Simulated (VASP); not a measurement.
VASP input:

KPOINTS:
```
Automatic mesh
0
Monkhorst-Pack
4 3 2
0 0 0
```

### INCAR
```
SYSTEM = NaHgF3
PREC = Accurate
ENCUT = 520
EDIFF = 1E-6
NELM = 100
ALGO = Normal
LREAL = .FALSE.
LASPH = .TRUE.
ISMEAR = 0
SIGMA = 0.05
GGA = PE
LMAXMIX = 6
LWAVE = .FALSE.
LCHARG = .FALSE.
ISIF = 2
```

File POSCAR:
```
NaHgF3
1
    4.1270380000     0.0000000000     0.0000000000
    0.0000000000     4.1270380000     0.0000000000
    0.0000000000     0.0000000000     4.1270380000
Na Hg F
1 1 3
Direct
  0.0000000000   0.0000000000   0.0000000000
  0.5000000000   0.5000000000   0.5000000000
  0.0000000000   0.5000000000   0.5000000000
  0.5000000000   0.5000000000   0.0000000000
  0.5000000000   0.0000000000   0.5000000000
```

POTCAR, in this order: Na_pv Hg F (PBE.64 set). Program: vasp_std.

Output of the run:

### standard output
```
 POSCAR found type information on POSCAR NaHgF
 POSCAR found :  3 types and       5 ions
 Reading from existing POTCAR
 Reading from existing POTCAR
 LDA part: xc-table for (Slater+PW92), standard interpolation

 -----------------------------------------------------------------------------
|                                                                             |
|           W    W    AA    RRRRR   N    N  II  N    N   GGGG   !!!           |
|           W    W   A  A   R    R  NN   N  II  NN   N  G    G  !!!           |
|           W    W  A    A  R    R  N N  N  II  N N  N  G       !!!           |
|           W WW W  AAAAAA  RRRRR   N  N N  II  N  N N  G  GGG   !            |
|           WW  WW  A    A  R   R   N   NN  II  N   NN  G    G                |
|           W    W  A    A  R    R  N    N  II  N    N   GGGG   !!!           |
|                                                                             |
|     Your reciprocal lattice and k-lattice belong to different lattice       |
|     classes:                                                                |
|                                                                             |
|        The reciprocal lattice is simple cubic,                              |
|        whereas your k-lattice is simple orthorhombic.                       |
|                                                                             |
|     Results are often still useful ...                                      |
|                                                                             |
 -----------------------------------------------------------------------------

 POSCAR, INCAR and KPOINTS ok, starting setup
 WAVECAR not read
 entering main loop
       N       E                     dE             d eps       ncg     rms          rms(c)
DAV:   1     0.462901369667E+03    0.46290E+03   -0.22046E+04   192   0.184E+03
DAV:   2     0.168291564684E+02   -0.44607E+03   -0.43470E+03   232   0.513E+02
DAV:   3    -0.155255595356E+02   -0.32355E+02   -0.32252E+02   232   0.148E+02
DAV:   4    -0.160105853850E+02   -0.48503E+00   -0.48497E+00   200   0.193E+01
DAV:   5    -0.160201493081E+02   -0.95639E-02   -0.95638E-02   240   0.250E+00    0.306E+01
DAV:   6    -0.136262637208E+02    0.23939E+01   -0.96171E+00   232   0.306E+01    0.212E+01
DAV:   7    -0.136007616439E+02    0.25502E-01   -0.64883E-01   192   0.103E+01    0.105E+01
DAV:   8    -0.135919000393E+02    0.88616E-02   -0.62408E-02   256   0.385E+00    0.899E-01
DAV:   9    -0.135900837757E+02    0.18163E-02   -0.14752E-02   256   0.159E+00    0.372E-01
DAV:  10    -0.135904451601E+02   -0.36138E-03   -0.15926E-03   240   0.412E-01    0.103E-01
DAV:  11    -0.135904733479E+02   -0.28188E-04   -0.15554E-04   272   0.160E-01    0.198E-02
DAV:  12    -0.135904696173E+02    0.37306E-05   -0.29934E-05   240   0.562E-02    0.201E-02
DAV:  13    -0.135904700168E+02   -0.39949E-06   -0.16965E-06   200   0.186E-02
   1 F= -.13590470E+02 E0= -.13590470E+02  d E =-.184712E-15
```

**OUTCAR**
```
------------------------ aborting loop because EDIFF is reached ----------------------------------------
  FORCE on cell =-STRESS in cart. coord.  units (eV):
  Direction    XX          YY          ZZ          XY          YZ          ZX
  --------------------------------------------------------------------------------------
  Total       14.8466809     14.8466809     14.8466809     -0.0000000     -0.0000000     -0.0000000
  in kB      338.3954792    338.3954792    338.3954792     -0.0000000     -0.0000000     -0.0000000
  external PRESSURE =     338.3954792 kB  Pullay stress =       0.0000000 kB
  volume of cell :       70.29
      direct lattice vectors                 reciprocal lattice vectors
     4.127038000  0.000000000  0.000000000     0.242304529  0.000000000  0.000000000
     0.000000000  4.127038000  0.000000000     0.000000000  0.242304529  0.000000000
     0.000000000  0.000000000  4.127038000     0.000000000  0.000000000  0.242304529
 POSITION                                       TOTAL-FORCE (eV/Angst)
 -----------------------------------------------------------------------------------
      0.00000      0.00000      0.00000         0.000000      0.000000      0.000000
      2.06352      2.06352      2.06352         0.000000      0.000000      0.000000
      0.00000      2.06352      2.06352         0.000000      0.000000      0.000000
      2.06352      2.06352      0.00000         0.000000      0.000000      0.000000
      2.06352      0.00000      2.06352         0.000000      0.000000      0.000000
 -----------------------------------------------------------------------------------
    total drift:                                0.000000     -0.000000     -0.000000
  FREE ENERGIE OF THE ION-ELECTRON SYSTEM (eV)
  ---------------------------------------------------
  free  energy   TOTEN  =       -13.5904700168 eV

  energy  without entropy=      -13.5904700168  energy(sigma->0) =      -13.59047002
```
(Selected blocks of OUTCAR.)

Question: Read input and log: which fault does this run have?
(A) the mesh has unequal divisions along equivalent axes and breaks the lattice's symmetry
(B) molecular dynamics (IBRION = 0) was asked for without POTIM
(C) selective dynamics freezes every atom
(D) a line-mode KPOINTS file was used for a self-consistent run

Answer: A, the mesh has unequal divisions along equivalent axes and breaks the lattice's symmetry. The run ends without an error. Against the sound run, the energy per atom (σ→0) increases by 0.013 eV/atom; the pressure rises by 0.34 GPa; a false band gap of 1.80 eV appears, where the sound run is metallic. The false gap comes from the mesh missing Γ (even Monkhorst-Pack divisions without a shift), which the Γ-centred mesh below includes.

To mend it, correct KPOINTS.
KPOINTS:
```
Automatic mesh
0
Gamma
4 4 4
0 0 0
```
The mended run (PBE GGA, plane waves, VASP's PBE PAW potentials (set 64)) converges, and its OSZICAR ends with
```
   1 F= -.13654757E+02 E0= -.13653763E+02  d E =-.198837E-02
```

The structure was generated: NaHgF3 was put into the cubic-perovskite type (Pm-3m), which need not be its known phase. The cell was not relaxed at this level.
